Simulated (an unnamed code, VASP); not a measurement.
# Cross-check of Al9Ga19N28 (GaN/AlGaN (0001) stack, 6 of 24 barrier cations Ga) between VASP and the unnamed code, part 2 of 2

Aim: how closely do two programs agree when they are given the same cell, functional and k mesh? The structure shown is the start of the unnamed-code relaxation below; VASP solves that cell, so the two are compared at the walk's first step.

VASP 6.6.1 and the unnamed code.

So far: Set-up; the unnamed code: relaxation, PBE.

## (3) VASP: single point, PBE, start cell

Level of this step: PBE; plane waves and PAW (Ga_d, N, Al) (VASP).

The same cell, functional, mesh and smearing now go to VASP, with its own data sets.

Lines of VASP's logs that name or quote its potential files are left out.

Input file INCAR:

```
SYSTEM = Al9Ga19N28
PREC = Accurate
ENCUT = 520
EDIFF = 1E-06
NELM = 120
ISMEAR = -1
SIGMA = 0.025
LREAL = Auto
ALGO = Normal
GGA = PE
NBANDS = 496
LORBIT = 11
LWAVE = .FALSE.
LCHARG = .FALSE.
ISIF = 2
LASPH = .TRUE.
GGA_COMPAT = .FALSE.
EFERMI = MIDGAP
KPAR = 4
```

Input file POSCAR:

```
Al9Ga19N28
1.0
    6.4400000000      0.0000000000      0.0000000000
   -3.2200000000      5.5772000000      0.0000000000
    0.0000000000      0.0000000000     35.9600000000
Ga N Al
38 56 18
Direct
    0.1696336883      0.3316897368      0.0175806452
    0.0030463048      0.9979559636      0.0907897664
    0.1654043392      0.3322993617      0.1639905451
    0.0008820940      0.0015778527      0.2359093437
    0.1678580538      0.3314925052      0.3091796440
    0.9978627168      0.9989241914      0.3817992214
    0.1643902648      0.3339668651      0.4556395996
    0.0005379979      0.0045542566      0.5278309232
    0.1665914651      0.3366922470      0.7382591769
    0.0046837880      0.0040880729      0.8084788654
    0.1672878998      0.8336441225      0.0175194661
    0.0030460531      0.5005020440      0.0905005562
    0.1659159920      0.8334468909      0.1632591769
    0.0017450964      0.5015957828      0.2359204672
    0.1660933624      0.8334289608      0.3086596218
    0.9990413342      0.4964677616      0.3820800890
    0.1655586298      0.8312414832      0.4554810901
    0.0042460386      0.5009144374      0.5273109010
    0.9959979350      0.4934554974      0.8080005562
    0.6692233051      0.3282292190      0.0175305895
    0.4998038832      0.9993903751      0.0912096774
    0.6641251749      0.3341820268      0.1637208009
    0.5016270904      0.0006454852      0.2364905451
    0.6725988508      0.3363157140      0.3095105673
    0.5032863983      0.0028150326      0.3819187987
    0.6611972859      0.3286057520      0.4542602892
    0.4974371509      0.9963960410      0.5282703003
    0.6650837004      0.3324965933      0.8770800890
    0.5008368767      0.9988166105      0.9473609566
    0.6627633147      0.8385390519      0.0179505006
[... 76 atom lines left out ...]
    0.4980619586      0.9966829233      0.8070689655
    0.6695020387      0.8293767482      0.5986512792
    0.4990986884      0.4981352650      0.6687791991
    0.4971419940      0.4976690813      0.8075111235
    0.6693957597      0.8359033207      0.8767908788
    0.5025309768      0.5030122642      0.9461902113
```

Input file KPOINTS:

```
Automatic mesh
0
Gamma
3 3 1
0 0 0
```

PAW data sets: Ga_d, N and Al (PBE family, release 64).

Run with:

```
$ mpirun -np 16 vasp_std
```

Numbers of over 12 decimals in the logs are rounded to 6 here.

The program printed:

```text
[banner, memory and clock lines left out]
running   16 mpi-ranks, on    1 nodes
[...]
|                                                                             |
|           W    W    AA    RRRRR   N    N  II  N    N   GGGG   !!!           |
|           W    W   A  A   R    R  NN   N  II  NN   N  G    G  !!!           |
|           W    W  A    A  R    R  N N  N  II  N N  N  G       !!!           |
|           W WW W  AAAAAA  RRRRR   N  N N  II  N  N N  G  GGG   !            |
|           WW  WW  A    A  R   R   N   NN  II  N   NN  G    G                |
|           W    W  A    A  R    R  N    N  II  N    N   GGGG   !!!           |
|                                                                             |
|     For optimal performance we recommend to set                             |
|       NCORE = 2 up to number-of-cores-per-socket                            |
|     NCORE specifies how many cores store one orbital (NPAR=cpu/NCORE).      |
|     This setting can greatly improve the performance of VASP for DFT.       |
|     The default, NCORE=1 might be grossly inefficient on modern             |
|     multi-core architectures or massively parallel machines. Do your        |
|     Unfortunately you need to use the default for GW and RPA                |
|     calculations (for HF NCORE is supported but not extensively tested      |
|     yet).                                                                   |
|                                                                             |

 LDA part: xc-table for (Slater+PW92), standard interpolation
 POSCAR, INCAR and KPOINTS ok, starting setup
[...]
entering main loop
       N       E                     dE             d eps       ncg     rms          rms(c)
DAV:   1     0.151139195492E+05    0.15114E+05   -0.28719E+05  4960   0.275E+03
DAV:   2     0.336973385647E+04   -0.11744E+05   -0.11169E+05  4960   0.815E+02
DAV:   3    -0.276509432480E+03   -0.36462E+04   -0.33950E+04  6296   0.303E+02
DAV:   4    -0.802036583091E+03   -0.52553E+03   -0.51596E+03  6280   0.117E+02
[...]
DAV:  19    -0.728087888993E+03    0.30245E-05   -0.36368E-05  7496   0.321E-02    0.646E-03
DAV:  20    -0.728087888746E+03    0.24702E-06   -0.12310E-05  7208   0.288E-02    0.399E-03
DAV:  21    -0.728087889355E+03   -0.60964E-06   -0.60666E-06  4632   0.979E-03
   1 F= -.72808789E+03 E0= -.72808789E+03  d E =-.245220E-14
```

From OUTCAR (step 3):

```text
  FREE ENERGIE OF THE ION-ELECTRON SYSTEM (eV)
  ---------------------------------------------------
  free  energy   TOTEN  =      -728.0878893552 eV

  energy  without entropy=     -728.0878893552  energy(sigma->0) =     -728.08788936

[... 2 further parts left out ...]
[key lines of the parts left out:]
E-fermi :   6.4008
```

The run ends at a pressure of -1.91 GPa, with forces up to 1.7 eV/Å.

## (4) Side by side

Known differences besides the potentials themselves: the cutoff is 420 eV in the unnamed code and 520 eV in VASP (PREC = Accurate, projectors in real space). Total energies have different zeros and are not compared.

Forces on 10 of the 112 atoms, those with the largest forces and the largest differences (eV/Å; atoms numbered as in POSCAR):

| atom | unnamed code x, y, z | VASP x, y, z |
| --- | --- | --- |
| Ga10 | -0.056, -0.406, -0.789 | -0.056, -0.403, -0.766 |
| N48 | 0.725, -0.335, -0.708 | 0.741, -0.346, -0.723 |
| N50 | 0.399, 0.481, 1.535 | 0.400, 0.481, 1.536 |
| N62 | -0.891, 0.331, -0.566 | -0.904, 0.338, -0.575 |
| N63 | 0.602, 0.201, -0.693 | 0.619, 0.213, -0.712 |
| N76 | -1.179, 0.632, -0.260 | -1.196, 0.640, -0.268 |
| N77 | -1.058, -0.806, -0.773 | -1.070, -0.814, -0.783 |
| N79 | 0.276, 0.960, 0.535 | 0.276, 0.977, 0.542 |
| N90 | 0.918, -0.841, -0.535 | 0.933, -0.847, -0.548 |
| N91 | -0.750, -0.585, 1.385 | -0.767, -0.596, 1.376 |

The forces differ by 6.1 meV/Å r.m.s., which is 1.6 % of the r.m.s. force of 0.374 eV/Å (both taken over all components).

## (5) Results

```
r.m.s. force difference (single point, PBE, start cell) : 1.6 % of the r.m.s. force
```

The r.m.s. force difference is 1.6 % of the r.m.s. force (single point, PBE, start cell), within the 3 % picked in this series as the mark of a large difference. VASP runs on this material, other cells and data sets included, that failed, so that no pair exists: single point, PBE (timeout). How closely two codes agree says nothing of how well the functional describes the real material.

[Lines on the potential files, build, host, timing and source positions are cut from VASP's logs without a mark.]

[Logs are printed without paths, hosts, clocks, repeated set-up lines and the standing remarks that a program may print on its own settings, such as how far it seeks lower states.]

[Hosts, paths, dates, database ids (printed as entryN), source tags and the programs' standing remarks are cut or masked in the printed files.]

[VASP runs that did not converge can be left out without a line of their own.]
